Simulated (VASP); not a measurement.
# F₂, excitations by TDDFT: which settings are enough?

F₂, molecule in box, 2 atoms in the cell. HSE06, TDDFT by the Casida equation; PAW potentials F (PBE set). VASP 6.6.1.

Wanted: first excitation within 0.05 eV.

Kernel: hybrid exchange.

POSCAR:
```
F
1.0
   10.2000000000      0.0000000000      0.0000000000
    0.0000000000     10.2000000000      0.0000000000
    0.0000000000      0.0000000000     10.2000000000
F
2
Direct
    0.4427549000      0.5208235294      0.4710784314
    0.5572451000      0.4791764706      0.5289215686
```

The series start from Conduction bands in the pairs: 36; Valence bands in the pairs: 7; Vacuum around the molecule (Å): 9; Plane-wave cutoff (eV): 400. Each series keeps the choices made before it, and each single choice may use up half of a tolerance. Times cover all steps of a run.

## Conduction bands in the pairs

| Conduction bands in the pairs | First excitation (eV) | Time (s) |
|---|---|---|
| 4 | 4.694 | 52 |
| 12 | 4.665 | 52 |
| 24 | 4.664 | 52 |
| 36 (reference) | 4.656 | 53 |
| 60 | refused | 64 |
| 100 | refused | 63 |

VASP's message at the runs that stop: The number of conduction bands in the BSE kernel exeeds NBANDS.Reduce NBANDSV or redo the preceeding steps with larger NBANDS.

## Valence bands in the pairs

| Valence bands in the pairs | First excitation (eV) | Time (s) |
|---|---|---|
| 1 | 4.742 | 53 |
| 3 | 4.665 | 53 |
| 6 | 4.665 | 53 |
| 7 (reference) | 4.665 | 52 |

## Vacuum around the molecule (Å)

| Vacuum around the molecule (Å) | First excitation (eV) | Time (s) |
|---|---|---|
| 6 | 4.631 | 18 |
| 9 | 4.665 | 53 |
| 12 (reference) | 4.662 | 165 |

## Plane-wave cutoff (eV)

| Plane-wave cutoff (eV) | First excitation (eV) | Time (s) |
|---|---|---|
| 280 | 5.061 | 27 |
| 340 | 4.634 | 36 |
| 400 | 4.665 | 53 |
| 480 (reference) | 4.588 | 80 |

## Question

The rows run from the loosest to the tightest. For each series: choose the loosest value from which every tighter one stays within half of the tolerance.

## Answer

- Conduction bands in the pairs: 12
- Valence bands in the pairs: 3
- Vacuum around the molecule (Å): 9
- Plane-wave cutoff (eV): 480, the tightest run, since the next looser one is off by more than half of the tolerance (convergence isn't shown beyond it)

## All choices together

| Input | First excitation (eV) | Time (s) |
|---|---|---|
| one pair of orbitals (naive) | 4.769 | 52 |
| chosen settings | 4.588 | 80 |
| reference settings throughout | 4.635 | 180 |

The chosen settings stay within the tolerance of the reference run, but the reference itself isn't shown to be converged in: Plane-wave cutoff (eV).

## The input

INCAR.step1:
```
SYSTEM = F
PREC = Accurate ; ENCUT = 480
ISMEAR = 0 ; SIGMA = 0.02
EDIFF = 1E-5 ; LASPH = .True.
LWAVE = .True. ; LCHARG = .False.
NBANDS = 47
```

INCAR.step2:
```
SYSTEM = F
PREC = Accurate ; ENCUT = 480
ISMEAR = 0 ; SIGMA = 0.02
EDIFF = 1E-7 ; LASPH = .True.
LWAVE = .True. ; LCHARG = .False.
LOPTICS = .True. ; ALGO = Normal
NBANDS = 47 ; NEDOS = 2000
CSHIFT = 0.1 ; GGA = PE
LHFCALC = .True. ; HFSCREEN = 0.2
ISTART = 1 ; PRECFOCK = Fast
```

INCAR.step3:
```
SYSTEM = F
PREC = Accurate ; ENCUT = 480
ISMEAR = 0 ; SIGMA = 0.02
EDIFF = 1E-7 ; LASPH = .True.
LWAVE = .False. ; LCHARG = .False.
ALGO = TDHF ; NBANDS = 48
NBANDSO = 3 ; NBANDSV = 12
IBSE = 2 ; NBSEEIG = 6
LHARTREE = .True. ; LADDER = .True.
LFXC = .True. ; ENCUTGW = 150
GGA = PE ; LHFCALC = .True.
HFSCREEN = 0.2 ; ISTART = 1
PRECFOCK = Fast ; ANTIRES = 0
OMEGAMAX = 25 ; CSHIFT = 0.15
NOMEGA = 1000
```

KPOINTS:
```
k-points
0
Gamma
  1 1 1
```

Commands (each step's output is kept before the next begins):
```
cat potpaw_PBE.64/F/POTCAR > POTCAR
cp INCAR.step1 INCAR
mpirun -np 4 vasp_gam > vasp.out
cp INCAR.step2 INCAR
mpirun -np 4 vasp_gam > vasp.out
cp INCAR.step3 INCAR
mpirun -np 4 vasp_gam > vasp.out
```

The chosen input took VASP 6.6.1 80 s on 4 cores (Intel Xeon 6975P-C (Granite Rapids)), a shared host.
